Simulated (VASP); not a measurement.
These are PBEsol GGA, VASP's PBE PAW potentials (set 64) (plane waves; VASP) values and carry that method's errors. For the alloy's cell: Run with 400 eV cut-off, 7×7×2 Γ-centred mesh, tetrahedra with Blöchl corrections, potentials Cd Se S.

| end member | E (eV/atom) | V (Å³/atom) | gap (eV) |
|---|---|---|---|
| CdS (wurtzite) | -3.4073 | 24.71 | 1.10 |
| CdSe (wurtzite) | -3.0865 | 28.09 | 0.54 |

An ordered cell with a fraction 0.50 of the second end member relaxes to

```yaml
crystal:
  lattice:
    - [2.10507, -3.64609, 0.00000]
    - [2.10507, 3.64609, 0.00000]
    - [0.00000, 0.00000, 13.73486]
  atoms:
    - { symbol: Cd, position: [0.66667, 0.33333, 0.25057] }
    - { symbol: Cd, position: [0.33333, 0.66667, 0.98973] }
    - { symbol: Cd, position: [0.66667, 0.33333, 0.75015] }
    - { symbol: Cd, position: [0.33333, 0.66667, 0.51110] }
    - { symbol: Se, position: [0.66667, 0.33333, 0.44184] }
    - { symbol: Se, position: [0.33333, 0.66667, 0.18163] }
    - { symbol: S, position: [0.66667, 0.33333, 0.93428] }
    - { symbol: S, position: [0.33333, 0.66667, 0.69469] }
```

Question: Estimate the mixing energy, the deviation from a linear volume and the gap.

Answer: Its energy is -3.2397 eV/atom, so the mixing energy is 7 meV/atom. The volume of 26.35 Å³/atom lies -0.2 % from the linear mean. The gap is 0.63 eV against a linear mean of 0.82 eV, a bowing parameter of 0.8 eV for this ordering.
